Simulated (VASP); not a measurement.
Method: optB86b-vdW, VASP's PBE PAW potentials (set 64) (plane waves; VASP 6.6.1).

VASP input:

**KPOINTS**
```
k-points along high-symmetry lines
10
Line-mode
Reciprocal
  0.000000   0.000000   0.000000 ! GAMMA
 -0.000000   0.500000   0.000000 ! M

 -0.000000   0.500000   0.000000 ! M
 -0.333333   0.666667   0.000000 ! K

 -0.333333   0.666667   0.000000 ! K
  0.000000   0.000000   0.000000 ! GAMMA

  0.000000   0.000000   0.000000 ! GAMMA
  0.000000   0.000000   0.500000 ! A

  0.000000   0.000000   0.500000 ! A
 -0.000000   0.500000   0.500000 ! L

 -0.000000   0.500000   0.500000 ! L
 -0.333333   0.666667   0.500000 ! H

 -0.333333   0.666667   0.500000 ! H
  0.000000   0.000000   0.500000 ! A

 -0.000000   0.500000   0.500000 ! L
 -0.000000   0.500000   0.000000 ! M

 -0.333333   0.666667   0.500000 ! H
 -0.333333   0.666667   0.000000 ! K
```

File POSCAR:
```
Ho
1
    1.7814554684    -3.0855714363     0.0000000000
    1.7814554684     3.0855714363     0.0000000000
    0.0000000000     0.0000000000     5.4722600533
Ho
2
Direct
  0.3333330000   0.6666670000   0.2500000000
  0.6666670000   0.3333330000   0.7500000000
```

**INCAR**
```
AGGAC = 0.0
ALGO = Normal
EDIFF = 1E-7
ENCUT = 520
GGA = MK
ICHARG = 11
ISMEAR = 0
LASPH = .TRUE.
LCHARG = .FALSE.
LMAXMIX = 6
LORBIT = 11
LREAL = .FALSE.
LUSE_VDW = .TRUE.
LWAVE = .FALSE.
NELM = 100
PARAM1 = 0.1234
PARAM2 = 1.0
PREC = Accurate
SIGMA = 0.05
SYSTEM = Ho
```

POTCAR, in this order: Ho_3 (PBE.64 set). Program: vasp_std. Read from the step before: CHGCAR.

What VASP printed:

**OUTCAR**
```
 ion  position               nearest neighbor table
   1  0.333  0.667  0.250-   2 3.42   2 3.42   2 3.42   2 3.42   2 3.42   2 3.42
   2  0.667  0.333  0.750-   1 3.42   1 3.42   1 3.42   1 3.42   1 3.42   1 3.42
  LATTYP: Found a hexagonal cell.
 ALAT       =     3.5629109832
 C/A-ratio  =     1.5358958108
 Subroutine PRICEL returns:
 Original cell was already a primitive cell.
 Subroutine GETGRP returns: Found 24 space group operations
The static configuration has the point symmetry D_3d.
 The point group associated with its full space group is D_6h.
The dynamic configuration has the point symmetry D_3d.
 Subroutine INISYM returns: Found 24 space group operations
   k-points           NKPTS =     90   k-points in BZ     NKDIM =     90   number of bands    NBANDS=     13
   number of dos      NEDOS =    301   number of ions     NIONS =      2
   total plane-waves  NPLWV =  32928
   dimension x,y,z NGX =    28 NGY =   28 NGZ =   42
   dimension x,y,z NGXF=    56 NGYF=   56 NGZF=   84
   ions per type =               2
   PREC   = accura    normal or accurate (medium, high low for compatibility)
   ISTART =      0    job   : 0-new  1-cont  2-samecut
   ICHARG =     11    charge: 1-file 2-atom 10-const
   ISPIN  =      1    spin polarized calculation?
   LNONCOLLINEAR =      F non collinear calculations
   LSORBIT =      F    spin-orbit coupling
   INIWAV =      1    electr: 0-lowe 1-rand  2-diag
   ENCUT  =  520.0 eV  38.22 Ry    6.18 a.u.   6.62  6.62 10.17*2*pi/ulx,y,z
   NELM   =    100;   NELMIN=  2; NELMDL= -5     # of ELM steps
   EDIFF  = 0.1E-06   stopping-criterion for ELM
   LREAL  =      F    real-space projection
   NLSPLINE    = F    spline interpolate recip. space projectors
   LMAXMIX     =    6 max onsite mixed and CHGCAR
   VOSKOWN=      0    Vosko Wilk Nusair interpolation
   EDIFFG = 0.1E-05   stopping-criterion for IOM
   NSW    =      0    number of steps for IOM
   NBLOCK =      1;   KBLOCK =      1    inner block; outer block
   IBRION =     -1    ionic relax: 0-MD 1-quasi-New 2-CG
   NFREE  =      0    steps in history (QN), initial steepest desc. (CG)
   ISIF   =      2    stress and relaxation
   ISYM   =      2    0-nonsym 1-usesym 2-fastsym
...
```

File OSZICAR:
```
       N       E                     dE             d eps       ncg     rms          rms(c)
DAV:   1     0.985413479692E+02    0.98541E+02   -0.83040E+03  2593   0.129E+03
DAV:   2     0.105450208741E+01   -0.97487E+02   -0.95773E+02  3379   0.566E+02
DAV:   3    -0.422973544397E+01   -0.52842E+01   -0.49624E+01  3885   0.982E+01
DAV:   4    -0.444983537002E+01   -0.22010E+00   -0.21334E+00  3989   0.127E+01
DAV:   5    -0.445535523138E+01   -0.55199E-02   -0.54676E-02  3887   0.229E+00
DAV:   6    -0.445550829988E+01   -0.15307E-03   -0.15292E-03  4031   0.328E-01
DAV:   7    -0.445551246103E+01   -0.41611E-05   -0.41603E-05  3877   0.539E-02
DAV:   8    -0.445551265890E+01   -0.19787E-06   -0.19783E-06  3647   0.942E-03
DAV:   9    -0.445551266629E+01   -0.73881E-08   -0.78345E-08  2539   0.194E-03
   1 F= -.44555127E+01 E0= -.44528426E+01  d E =-.534004E-02
```

OUTCAR:
```
 val. band max:        3.1318218365   @ k =   0.0000   0.3889   0.0000

 cond. band min:       3.1675918827   @ k =   0.0000   0.5000   0.5000



 k-point     1 :       0.0000    0.0000    0.0000
  band No.  band energies     occupation
      1     -21.2206      2.00000
      2     -20.6158      2.00000
      3     -20.6158      2.00000
      4     -20.4883      2.00000
      5     -20.4883      2.00000
      6     -20.4235      2.00000
      7      -2.2876      2.00000
      8       0.8338      2.00000
      9       4.5236      0.00000
     10       4.9329      0.00000
     11       4.9352      0.00000
     12       5.5239      0.00000
     13       5.7196      0.00000

 k-point     2 :       0.0000    0.0556    0.0000
  band No.  band energies     occupation
      1     -21.2135      2.00000
      2     -20.6293      2.00000
      3     -20.6207      2.00000
      4     -20.5029      2.00000
      5     -20.4898      2.00000
      6     -20.4272      2.00000
      7      -2.2114      2.00000
      8       0.9069      2.00000
      9       4.4216      0.00000
     10       4.7234      0.00000
     11       5.0047      0.00000
     12       5.6274      0.00000
     13       5.7039      0.00000

 k-point     3 :       0.0000    0.1111    0.0000
  band No.  band energies     occupation
      1     -21.1927      2.00000
      2     -20.6683      2.00000
      3     -20.6345      2.00000
      4     -20.5443      2.00000
      5     -20.4943      2.00000
      6     -20.4383      2.00000
      7      -1.9876      2.00000
      8       1.1165      2.00000
      9       4.1405      0.00000
     10       4.3269      0.00000
     11       5.2191      0.00000
     12       5.3851      0.00000
     13       5.7816      0.00000

 k-point     4 :       0.0000    0.1667    0.0000
  band No.  band energies     occupation
      1     -21.1595      2.00000
      2     -20.7282      2.00000
      3     -20.6550      2.00000
      4     -20.6063      2.00000
...
```

The 4f electrons are frozen in the core of the lanthanide potential, so 4f levels and their magnetism are missing. Ho is a metal: the valence and conduction band edges printed above are only the states nearest the Fermi level among the sampled k-points, not the edges of a gap. The density is held fixed in this step, so its total energy and stress have no physical meaning.

The compound is Ho in the hcp structure. It was relaxed first.
